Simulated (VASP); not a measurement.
# H7C2NO2 in VASP: a series of runs, part 2 of 2

VASP 6.6.1. The steps go on from the part before.

### Step 4. Single point, PBE+D3(BJ)

INCAR

```
PREC = Accurate ; ENCUT = 520
EDIFF = 1E-6 ; ISMEAR = -1
SIGMA = 0.05 ; LREAL = Auto
LASPH = True ; NELM = 80
ALGO = Normal ; ISIF = 2
LWAVE = False ; LCHARG = False
GGA = PE ; IVDW = 12
NBANDS = 72
```

KPOINTS

```
regular mesh
0
Gamma
  1 1 1
```

POSCAR

```
H7C2NO2
1.0
    7.3489790000      0.0000000000      0.0000000000
    0.0000000000      7.3489790000      0.0000000000
    0.0000000000      0.0000000000      7.3489790000
C N H O
6 3 21 6
Direct
    0.6785704518      0.5866257068      0.3445784782
    0.6151738901      0.6035124063      0.5308220366
    0.1255548560      0.3368222987      0.6771144672
   -0.0131174684      0.2086140129      0.7343332999
    0.2673976888      0.8275299195      0.4520900114
    0.1651658006      0.9857151585      0.4003005043
    0.5981511173      0.5965454521      0.6837548454
   -0.1233912901      0.1066678786      0.7734815952
    0.0724318303      1.0954991163      0.3373529847
    0.6788834204      0.7378439917      0.2931563691
    0.8131741838      0.5368772996      0.3143021636
    0.5814821351      0.5132005412      0.2454626690
    0.1681321990      0.4454224185      0.7871025349
    0.2524704452      0.2794673927      0.6396398738
    0.0817528530      0.4189153350      0.5667862162
    0.3976470745      0.8597248679      0.4295970910
    0.2498170154      0.8174741008      0.6125068530
    0.2309436454      0.7081936144      0.3891288844
    0.5539272870      0.2207381461     -0.1381824604
    0.4135268314      0.3284265746      0.0006259373
    0.2496129054      0.4762294191      1.1558748501
    0.0829230836      0.5827748317      1.0847085017
    0.0571916180      0.9327282062      0.8934982669
    0.2440611138      1.0053777538      0.9609089916
    0.8612624965      0.0536401043      0.1997964615
    0.6723927229      0.0503743445      0.1050213914
    0.7491788995      0.6345099095     -0.0869644613
    0.8375040941      0.7911711273      0.0370119441
    0.5187659401      0.0530685963      0.6363605067
    0.6447154088      0.2080969343      0.5322099845
    0.4898231441      0.2151591398     -0.0194993073
    0.1312971503      0.4683235590      1.0981933681
    0.1869647471      0.9123580296      0.8902461145
    0.7481583496     -0.0246700936      0.2024634987
    0.8539825736      0.6829656201     -0.0369166928
    0.5263724389      0.1458161739      0.5451505576
```

Potentials or basis: VASP PAW PBE potentials, release 64 (C, N, H, O).

Started as:

```sh
> cat potpaw_PBE.64/C/POTCAR potpaw_PBE.64/N/POTCAR potpaw_PBE.64/H/POTCAR potpaw_PBE.64/O/POTCAR > POTCAR
> mpirun -np 1 vasp_gam > vasp.out
```

OUTCAR:

```text
PREC = Accurate
   ENCUT = 520
   EDIFF = 1E-6
   ISMEAR = -1
   LREAL = Auto
   LASPH = True
   NELM = 80
   ISIF = 2
   GGA = PE
   IVDW = 12
 IVDW          = 12

 ion  position               nearest neighbor table
   1  0.679  0.587  0.345-  11 1.08  12 1.15  10 1.17   2 1.45
   2  0.615  0.604  0.531-   7 1.13   1 1.45
   3  0.126  0.337  0.677-  14 1.06  15 1.06  13 1.18   4 1.45
[... 342 lines left out ...]
  -------------------------------------------------------------------------------------
  Total       7.90769     3.21140     3.33706    -0.96414    -1.39371     1.44780
  in kB      31.92118    12.96354    13.47079    -3.89199    -5.62604     5.84437
  external pressure =       19.45 kB  Pullay stress =        0.00 kB

 VOLUME and BASIS-vectors are now :
 -----------------------------------------------------------------------------
  energy-cutoff  :      520.00
  volume of cell :      396.90
      direct lattice vectors                 reciprocal lattice vectors
     7.348979000  0.000000000  0.000000000     0.136073324  0.000000000  0.000000000
     0.000000000  7.348979000  0.000000000     0.000000000  0.136073324  0.000000000
     0.000000000  0.000000000  7.348979000     0.000000000  0.000000000  0.136073324

 POSITION                                       TOTAL-FORCE (eV/Angst)
 -----------------------------------------------------------------------------------
      4.98680      4.31110      2.53230        -2.224757      2.324376     -1.912005
      4.52090      4.43520      3.90100         1.852469     -1.338555     -4.320344
      0.92270      2.47530      4.97610         0.188202      1.862201      2.477346
      7.25258      1.53310      5.39660         2.611715      2.721680     -0.990101
      1.96510      6.08150      3.32240        -2.714924      1.795128      4.559746
      1.21380      7.24400      2.94180        -0.013569     -1.468201     -0.622395
[... 28 lines left out ...]
      6.27590      5.01910      7.07768         3.453564      0.438392      1.019158
      3.86830      1.07160      4.00630        -0.427477      1.303710     -0.960781
 -----------------------------------------------------------------------------------
    total drift:                                0.003117      0.003902      0.002041

  FREE ENERGIE OF THE ION-ELECTRON SYSTEM (eV)
  ---------------------------------------------------
  free  energy   TOTEN  =      -196.8729539367 eV

  energy  without entropy=     -196.8729539366  energy(sigma->0) =     -196.87295394
```

stdout:

```text
POSCAR found type information on POSCAR C N H O
 POSCAR found :  4 types and      36 ions
 scaLAPACK will be used
 LDA part: xc-table for (Slater+PW92), standard interpolation
 POSCAR, INCAR and KPOINTS ok, starting setup
 FFT: planning ... GRIDC
 FFT: planning ... GRID_SOFT
 FFT: planning ... GRID
 WAVECAR not read
 entering main loop
```

It took 33 s on 1 thread of Intel Xeon 6975P-C (Granite Rapids), shared host; peak memory 0.42 GiB.

Results:

* Free energy: -196.8730 eV
* Pressure: 1.9 GPa
* Largest force: 5.602 eV/Å
* Band gap on the k mesh: 4.63 eV, direct
* Dispersion energy per atom: -0.044 eV

Forces on the atoms (eV/Å):
```
C   -2.225  2.324 -1.912
C    1.852 -1.339 -4.320
C    0.188  1.862  2.477
C    2.612  2.722 -0.990
C   -2.715  1.795  4.560
C   -0.014 -1.468 -0.622
N   -1.059  0.083  4.295
N   -2.506 -1.790  0.853
N   -0.553  1.234 -0.401
H    0.134 -1.629  0.327
H    0.592 -0.430  0.600
H    0.754  0.531  1.267
H   -1.041 -1.577 -0.856
H    0.940 -1.048 -0.440
H   -0.668  0.399 -1.120
H    4.054  0.672 -0.685
H    0.237 -0.150 -1.893
H   -0.995 -2.083 -1.237
H   -0.571  0.553  0.604
H    1.115 -1.445 -0.837
H   -0.152  0.297  0.244
H   -1.370  3.197 -0.740
H   -0.328  0.069 -0.039
H    0.375  0.769  0.493
H   -0.590 -0.758  0.677
H    0.872 -1.433  1.932
H   -2.533 -0.504 -1.068
H   -0.978  0.286  0.125
H    0.918 -0.310  0.468
H   -0.521 -1.137  0.631
O   -0.488  0.752  0.090
O    1.594 -3.492  0.563
O    0.501 -1.138 -0.356
O   -0.460  2.443 -2.749
O    3.454  0.438  1.019
O   -0.427  1.304 -0.961
```

Stress tensor (GPa, compression positive):
```
 3.19 -0.39  0.58
-0.39  1.30 -0.56
 0.58 -0.56  1.35
```

Levels at points of the mesh, in eV from the valence-band top:
```
           k point  band 44  band 45  band 46  band 47  band 48  band 49  band 50  band 51  band 52  band 53
(0.00, 0.00, 0.00)    -0.71    -0.62    -0.34    -0.19     0.00     4.63     5.50     5.81     6.01     6.19
```

Caveat: the standard files for N, O and F lose accuracy on very short bonds. A hybrid or GW would open this gap; PBE tends to underestimate it.
